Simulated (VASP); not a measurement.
# Molecules with bromine: screened Coulomb integrals of an active space by constrained RPA

PBE, constrained RPA for the effective Coulomb interaction, VASP 6.6.1. Room added around the molecule (Å): 8; Cutoff of the response function (eV): 80; k mesh: 1 × 1 × 1. Cutoff, mesh and other numerical settings are chosen for each system.

| System | SMILES | Target states | Screened Coulomb integral, mean over all pairs of target states (eV) | Bare Coulomb integral, mean over all pairs (eV) |
|---|---|---|---|---|
| GeH₂Br₂ | [Br][GeH2][Br] | HOMO-1 to LUMO+1 | 5.57 | 6.68 |
| GeHBr | [GeH][Br] | HOMO-1 to LUMO+1 | 6.38 | 7.61 |
| C₂H₄Br₂ | BrCCBr | HOMO-1 to LUMO+1 | 5.57 | 6.76 |
| SiHBr | [SiH]Br | HOMO-1 to LUMO+1 | 6.43 | 7.70 |
| SiHSBr | S[Si]Br | HOMO-1 to LUMO+1 | 5.87 | 7.18 |
| ZnBr₂ | [Br][Zn][Br] | HOMO-1 to LUMO+2 | 5.55 | 6.53 |
| TlBr | [Br][Tl] | HOMO-2 to LUMO+1 | 6.01 | 7.50 |
| CH₂IBr | BrCI | HOMO-1 to LUMO+1 | 5.90 | 7.35 |
| CHI₂Br | BrC(I)I | HOMO-1 to LUMO+1 | 5.20 | 6.63 |

Over these 9 rows, bare Coulomb integral, mean over all pairs rises as screened Coulomb integral, mean over all pairs of target states rises (rank correlation 0.98).

Limits: noted for ZnBr₂: bands 12 and 13 have equal energies, and equal levels are mixed arbitrarily, so single integrals with them aren't fixed; noted for TlBr: bands 9 and 10 have equal energies; bands 12 and 13 have equal energies, and equal levels are mixed arbitrarily, so single integrals with them aren't fixed.

## Input for GeHBr

INCAR.step1:
```
SYSTEM = GeHBr
ENCUT = 420 ; PREC = Accurate
ISMEAR = -1 ; SIGMA = 0.02
LASPH = .TRUE. ; EDIFF = 1E-7
GGA = PE ; ALGO = Normal
NELM = 150 ; LWAVE = .TRUE.
LCHARG = .FALSE.
```

INCAR.step2, as INCAR.step1 but for:
```
- NELM = 150
+ NELM = 40
+ NELMIN = 12
+ NBANDS = 286
+ LOPTICS = .TRUE.
```

INCAR.step3:
```
ENCUT = 420 ; PREC = Accurate
ISMEAR = -1 ; SIGMA = 0.02
LASPH = T ; GGA = PE
ALGO = CRPA ; NBANDS = 288
ENCUTGW = 80 ; PRECFOCK = Fast
LOCALIZED_BASIS = BLOCH ; LWAVE = F
LCHARG = F ; NCRPA_BANDS = 10 11 12 13
NTARGET_STATES = 10 11 12 13
```

KPOINTS:
```
k-points
0
Gamma
  1 1 1
```

POSCAR:
```
GeHBr
1.0
    9.7200000000      0.0000000000      0.0000000000
    0.0000000000     10.2800000000      0.0000000000
    0.0000000000      0.0000000000      9.1600000000
Ge Br H
1 1 1
Direct
    0.5560288100      0.3892461100      0.5161190000
    0.5883539100      0.6107538900      0.5632696500
    0.4116460900      0.4123686800      0.4367303500
```

Commands (each step's output is kept before the next begins):
```
cat potpaw_PBE.64/Ge_d_GW/POTCAR potpaw_PBE.64/Br_GW/POTCAR potpaw_PBE.64/H_GW/POTCAR > POTCAR
cp INCAR.step1 INCAR
mpirun -np 4 vasp_std > vasp.out
cp INCAR.step2 INCAR
mpirun -np 4 vasp_std > vasp.out
cp INCAR.step3 INCAR
mpirun -np 4 vasp_std > vasp.out
```

Cost: 9 timed runs behind this (inputs of 2 to 8 atoms) took 29 s to 4.7 min of wall time each (median 1.7 min), on 4 MPI ranks of various AMD EPYC and Intel Xeon processors. The hosts were shared, so the times are rough.
